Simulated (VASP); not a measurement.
An input for Quantum ESPRESSO's pw.x (written as the equivalent of a VASP run, and not itself run):

```
&CONTROL
  calculation = 'relax'
  pseudo_dir = './pseudo'
  outdir = './out'
  tprnfor = .true.
  tstress = .true.
  nstep = 30
  forc_conv_thr = 0.00039
/
&SYSTEM
  ibrav = 0
  nat = 4
  ntyp = 2
  ecutwfc = 84
  occupations = 'smearing'
  smearing = 'methfessel-paxton'
  degauss = 0.00735
  input_dft = 'pbe'
/
&ELECTRONS
  conv_thr = 7.3e-09
  electron_maxstep = 100
/
&IONS
/
ATOMIC_SPECIES
  Ti 47.867 Ti.upf
  Pt 195.084 Pt.upf
CELL_PARAMETERS angstrom
     3.9452998    0.0000000    0.0394530
     0.0000000    3.9452998    0.0000000
     0.0394530    0.0000000    3.9452998
ATOMIC_POSITIONS crystal
  Ti   0.0000000  0.0000000  0.0000000
  Pt   0.0000000  0.5000000  0.5000000
  Pt   0.5000000  0.0000000  0.5000000
  Pt   0.5000000  0.5000000  0.0000000
K_POINTS automatic
  8 8 8 0 0 0
```

Question: Write the VASP files for the same calculation (PBE).

Answer: This is not unique; one that fits is 
KPOINTS:
```
Automatic mesh
0
Gamma
8 8 8
0 0 0
```

**POSCAR**
```
Pt3Ti
1
    3.9452998469     0.0000000000     0.0394529985
    0.0000000000     3.9452998469     0.0000000000
    0.0394529985     0.0000000000     3.9452998469
Ti Pt
1 3
Direct
  0.0000000000   0.0000000000   0.0000000000
  0.0000000000   0.5000000000   0.5000000000
  0.5000000000   0.0000000000   0.5000000000
  0.5000000000   0.5000000000   0.0000000000
```

INCAR:
```
SYSTEM = Pt3Ti
PREC = Accurate; ENCUT = 480; LREAL = .FALSE.
LASPH = .TRUE.
EDIFF = 1E-7; NELM = 100; ALGO = Normal
LMAXMIX = 6
ISMEAR = 1; SIGMA = 0.1
GGA = PE
IBRION = 2; NSW = 30; ISIF = 2
EDIFFG = -0.01
LWAVE = .FALSE.; LCHARG = .FALSE.
```

POTCAR, in this order: Ti_sv Pt (PBE.64 set). Program: vasp_std.

The two are equivalent in intent, not identical: the potentials are each code's own (VASP's PAW set, PseudoDojo norm-conserving files in pw.x), so ENCUT and ecutwfc are chosen apart and not converted; conv_thr bounds pw.x's estimated SCF error, while EDIFF bounds the energy change between steps; forc_conv_thr acts on force components and is met together with etot_conv_thr.

The compound is Pt3Ti in the L1_2 structure. This cell was strained or had an atom moved on purpose.
